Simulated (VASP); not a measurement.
Level of theory: PBE GGA, VASP's PBE PAW potentials (set 64) (plane waves; VASP 6.6.1).

Input for VASP

POSCAR:
```
Ru(001) slab
1.0
  2.7221462147   0.0000000000   0.0000000000
 -1.3610731074   2.3574479312   0.0000000000
  0.0000000000   0.0000000000  32.1926423187
Ru
8
Cartesian
  1.3610744684   0.7858151913  10.7342180768
 -0.0000013611   1.5716327399   8.5893832823
  1.3610744684   0.7858151913  15.0238876658
 -0.0000013611   1.5716327399  12.8790528713
  1.3610744684   0.7858151913  19.3135894474
 -0.0000013611   1.5716327399  17.1687546529
  1.3610744684   0.7858151913  23.6032590364
 -0.0000013611   1.5716327399  21.4584242419
```

INCAR:
```
SYSTEM = Ru(001) slab
PREC = Normal; ENCUT = 400; LREAL = .FALSE.
LASPH = .TRUE.
EDIFF = 1E-5; NELM = 100; NELMIN = 4
ALGO = Normal; LMAXMIX = 4
ISMEAR = 1; SIGMA = 0.1
GGA = PE
IBRION = 2; NSW = 50; ISIF = 2
EDIFFG = -0.03
LWAVE = .TRUE.; LCHARG = .FALSE.
DIPOL = 0.5 0.5 0.5
LDIPOL = .TRUE.; IDIPOL = 3
```

### KPOINTS
```
K-points
0
G
  12 12 1
```

POTCAR, in this order: Ru_pv (PBE.64 set). Program: vasp_std.

Output

### OSZICAR
```
       N       E                     dE             d eps       ncg     rms          rms(c)
DAV:   1     0.113575504701E+04    0.11358E+04   -0.63872E+04  3170   0.139E+03
DAV:   2    -0.338178828334E+02   -0.11696E+04   -0.11279E+04  2743   0.466E+02
DAV:   3    -0.750922093563E+02   -0.41274E+02   -0.39590E+02  3356   0.812E+01
DAV:   4    -0.770004041186E+02   -0.19082E+01   -0.17908E+01  3185   0.128E+01
DAV:   5    -0.771977638475E+02   -0.19736E+00   -0.14942E+00  3435   0.247E+00    0.324E+01
DAV:   6    -0.852252483601E+02   -0.80275E+01   -0.69471E+01  3177   0.440E+01    0.323E+01
DAV:   7    -0.144351442342E+03   -0.59126E+02   -0.48050E+02  3575   0.846E+01    0.697E+01
DAV:   8    -0.101739617689E+03    0.42612E+02   -0.62453E+01  3244   0.216E+01    0.451E+01
DAV:   9    -0.845900076252E+02    0.17150E+02   -0.63871E+01  3184   0.444E+01    0.323E+01
DAV:  10    -0.721496443130E+02    0.12440E+02   -0.74980E+01  3377   0.257E+01    0.110E+01
DAV:  11    -0.717827170082E+02    0.36693E+00   -0.80688E+00  3182   0.111E+01    0.759E+00
DAV:  12    -0.718289785580E+02   -0.46262E-01   -0.63222E-01  3336   0.498E+00    0.660E+00
DAV:  13    -0.717853211279E+02    0.43657E-01   -0.95840E-02  3219   0.205E+00    0.599E+00
DAV:  14    -0.717472166195E+02    0.38105E-01   -0.34107E-02  3233   0.118E+00    0.427E+00
DAV:  15    -0.717600960841E+02   -0.12879E-01   -0.24018E-01  3166   0.248E+00    0.198E+00
DAV:  16    -0.717283425742E+02    0.31754E-01   -0.69499E-02  3141   0.173E+00    0.198E+00
DAV:  17    -0.717148842102E+02    0.13458E-01   -0.15647E-02  3148   0.708E-01    0.111E+00
DAV:  18    -0.717066800702E+02    0.82041E-02   -0.15751E-02  3236   0.669E-01    0.519E-01
DAV:  19    -0.717058549997E+02    0.82507E-03   -0.27079E-03  3180   0.258E-01    0.264E-01
DAV:  20    -0.717056498816E+02    0.20512E-03   -0.45685E-04  3161   0.137E-01    0.153E-01
DAV:  21    -0.717057499235E+02   -0.10004E-03   -0.16597E-03  3236   0.237E-01    0.151E-01
DAV:  22    -0.717056771295E+02    0.72794E-04   -0.32238E-04  3106   0.110E-01    0.504E-02
DAV:  23    -0.717057193668E+02   -0.42237E-04   -0.10625E-04  2548   0.483E-02    0.420E-02
DAV:  24    -0.717057286821E+02   -0.93152E-05   -0.94527E-06  1545   0.167E-02
   1 F= -.71705729E+02 E0= -.71704731E+02  d E =-.717057E+02
       N       E                     dE             d eps       ncg     rms          rms(c)
DAV:   1    -0.715375005087E+02    0.16822E+00   -0.33331E+01  2754   0.533E+01    0.117E+00
DAV:   2    -0.718634432391E+02   -0.32594E+00   -0.27237E+00  2830   0.935E+00    0.271E+00
DAV:   3    -0.717658425048E+02    0.97601E-01   -0.65797E-01  3316   0.545E+00    0.924E-01
DAV:   4    -0.717722943422E+02   -0.64518E-02   -0.19731E-01  3267   0.291E+00    0.112E+00
DAV:   5    -0.717607989423E+02    0.11495E-01   -0.43848E-02  3256   0.168E+00    0.671E-01
DAV:   6    -0.717570306274E+02    0.37683E-02   -0.36235E-02  3267   0.120E+00    0.331E-01
DAV:   7    -0.717561970160E+02    0.83361E-03   -0.98282E-03  3181   0.808E-01    0.196E-01
DAV:   8    -0.717556828788E+02    0.51414E-03   -0.31232E-03  3253   0.387E-01    0.811E-02
DAV:   9    -0.717556261816E+02    0.56697E-04   -0.38966E-04  3229   0.124E-01    0.207E-02
DAV:  10    -0.717556265643E+02   -0.38274E-06   -0.29064E-05  1849   0.317E-02
   2 F= -.71755627E+02 E0= -.71753878E+02  d E =-.498979E-01
       N       E                     dE             d eps       ncg     rms          rms(c)
DAV:   1    -0.717531791470E+02    0.24470E-02   -0.48371E-01  2726   0.641E+00    0.140E-01
DAV:   2    -0.717576241287E+02   -0.44450E-02   -0.37503E-02  2834   0.111E+00    0.322E-01
DAV:   3    -0.717564272034E+02    0.11969E-02   -0.97815E-03  3252   0.599E-01    0.120E-01
DAV:   4    -0.717564954711E+02   -0.68268E-04   -0.29673E-03  3242   0.345E-01    0.139E-01
DAV:   5    -0.717563451647E+02    0.15031E-03   -0.62828E-04  3242   0.202E-01    0.894E-02
DAV:   6    -0.717562992293E+02    0.45935E-04   -0.58579E-04  2997   0.160E-01    0.534E-02
DAV:   7    -0.717562654575E+02    0.33772E-04   -0.19352E-04  2725   0.118E-01    0.186E-02
DAV:   8    -0.717562612724E+02    0.41851E-05   -0.32451E-05  1976   0.386E-02
   3 F= -.71756261E+02 E0= -.71754504E+02  d E =-.505326E-01
       N       E                     dE             d eps       ncg     rms          rms(c)
DAV:   1    -0.717475698001E+02    0.86957E-02   -0.18463E+00  2744   0.129E+01    0.248E-01
DAV:   2    -0.717595408443E+02   -0.11971E-01   -0.11960E-01  2646   0.205E+00    0.233E-01
DAV:   3    -0.717633426298E+02   -0.38018E-02   -0.27157E-02  3329   0.109E+00    0.522E-01
DAV:   4    -0.717594777978E+02    0.38648E-02   -0.20328E-02  3353   0.845E-01    0.178E-01
DAV:   5    -0.717592480793E+02    0.22972E-03   -0.32117E-03  3334   0.356E-01    0.131E-01
DAV:   6    -0.717591531410E+02    0.94938E-04   -0.11001E-03  3250   0.251E-01    0.795E-02
DAV:   7    -0.717590788166E+02    0.74324E-04   -0.40078E-04  3190   0.168E-01    0.312E-02
DAV:   8    -0.717590700630E+02    0.87536E-05   -0.37758E-05  2151   0.490E-02
   4 F= -.71759070E+02 E0= -.71757231E+02  d E =-.280879E-02
       N       E                     dE             d eps       ncg     rms          rms(c)
DAV:   1    -0.717577376913E+02    0.13411E-02   -0.24083E-01  2744   0.465E+00    0.908E-02
DAV:   2    -0.717593609505E+02   -0.16233E-02   -0.15891E-02  2748   0.751E-01    0.101E-01
DAV:   3    -0.717600920282E+02   -0.73108E-03   -0.60338E-03  3449   0.480E-01    0.233E-01
DAV:   4    -0.717592890912E+02    0.80294E-03   -0.34976E-03  3425   0.337E-01    0.649E-02
DAV:   5    -0.717592585657E+02    0.30525E-04   -0.30916E-04  2847   0.124E-01    0.442E-02
DAV:   6    -0.717592500758E+02    0.84899E-05   -0.13137E-04  2681   0.869E-02    0.270E-02
DAV:   7    -0.717592419915E+02    0.80843E-05   -0.45517E-05  2392   0.574E-02
   5 F= -.71759242E+02 E0= -.71757376E+02  d E =-.298072E-02
       N       E                     dE             d eps       ncg     rms          rms(c)
DAV:   1    -0.717592277703E+02    0.22305E-04   -0.25695E-03  2743   0.477E-01    0.856E-03
DAV:   2    -0.717592462219E+02   -0.18452E-04   -0.17548E-04  2673   0.769E-02    0.139E-02
DAV:   3    -0.717592486149E+02   -0.23930E-05   -0.56337E-05  1792   0.449E-02    0.173E-02
DAV:   4    -0.717592437285E+02    0.48864E-05   -0.23314E-05  1724   0.295E-02
   6 F= -.71759244E+02 E0= -.71757381E+02  d E =-.298246E-02
       N       E                     dE             d eps       ncg     rms          rms(c)
DAV:   1    -0.717584586080E+02    0.79001E-03   -0.15498E-01  2768   0.374E+00    0.710E-02
DAV:   2    -0.717596830186E+02   -0.12244E-02   -0.11143E-02  2790   0.629E-01    0.137E-01
DAV:   3    -0.717598036781E+02   -0.12066E-03   -0.44959E-03  3457   0.389E-01    0.146E-01
DAV:   4    -0.717594882764E+02    0.31540E-03   -0.19663E-03  3382   0.270E-01    0.537E-02
DAV:   5    -0.717594546913E+02    0.33585E-04   -0.14264E-04  2758   0.994E-02    0.286E-02
DAV:   6    -0.717594584584E+02   -0.37672E-05   -0.77308E-05  2525   0.612E-02
   7 F= -.71759458E+02 E0= -.71757613E+02  d E =-.214730E-03
```

### OUTCAR
```
------------------------ aborting loop because EDIFF is reached ----------------------------------------
  FORCE on cell =-STRESS in cart. coord.  units (eV):
  Direction    XX          YY          ZZ          XY          YZ          ZX
  --------------------------------------------------------------------------------------
  Total       -4.0776150     -4.0776155     -1.2493003      0.0000000      0.0000000     -0.0000000
  in kB      -31.6232583    -31.6232625     -9.6887385      0.0000000      0.0000000     -0.0000000
  external PRESSURE =     -24.3117531 kB  Pullay stress =       0.0000000 kB
  volume of cell :      206.59
      direct lattice vectors                 reciprocal lattice vectors
     2.722146215  0.000000000  0.000000000     0.367357196  0.212093762  0.000000000
    -1.361073107  2.357447931  0.000000000     0.000000000  0.424187524  0.000000000
     0.000000000  0.000000000 32.192642319     0.000000000  0.000000000  0.031062998
 POSITION                                       TOTAL-FORCE (eV/Angst)
 -----------------------------------------------------------------------------------
      1.36107      0.78582     10.70770        -0.000000      0.000000      0.013616
     -0.00000      1.57163      8.63435        -0.000000     -0.000000      0.018611
      1.36107      0.78582     15.02275         0.000000     -0.000000      0.006542
     -0.00000      1.57163     12.85758         0.000000      0.000000      0.014319
      1.36107      0.78582     19.33506         0.000000     -0.000000     -0.014319
     -0.00000      1.57163     17.16990        -0.000000      0.000000     -0.006542
      1.36107      0.78582     23.55829         0.000000      0.000000     -0.018611
     -0.00000      1.57163     21.48495         0.000000      0.000000     -0.013616
 -----------------------------------------------------------------------------------
    total drift:                                0.000000     -0.000000      0.000000
  FREE ENERGIE OF THE ION-ELECTRON SYSTEM (eV)
  ---------------------------------------------------
  free  energy   TOTEN  =       -71.7594584584 eV

  energy  without entropy=      -71.7539229622  energy(sigma->0) =      -71.75761329

 reached required accuracy - stopping structural energy minimisation
```
(Selected blocks of OUTCAR.)

File CONTCAR:
```
Ru(001) slab
   1.00000000000000
     2.7221462147000000    0.0000000000000000    0.0000000000000000
    -1.3610731074000000    2.3574479311999998    0.0000000000000000
     0.0000000000000000    0.0000000000000000   32.1926423187000026
  Ru
     8
Direct
     0.6666669999999968    0.3333330000000032    0.3326131340131924
     0.3333330000000032    0.6666669999999968    0.2682089018112694
     0.6666669999999968    0.3333330000000032    0.4666515253572123
     0.3333330000000032    0.6666669999999968    0.3993950725847423
     0.6666669999999968    0.3333330000000032    0.6006049274152578
     0.3333330000000032    0.6666669999999968    0.5333484746427877
     0.6666669999999968    0.3333330000000032    0.7317910981887304
     0.3333330000000032    0.6666669999999968    0.6673868659868076
```

The cell is a thin slab with vacuum, built from Ru (hcp): (001) face.
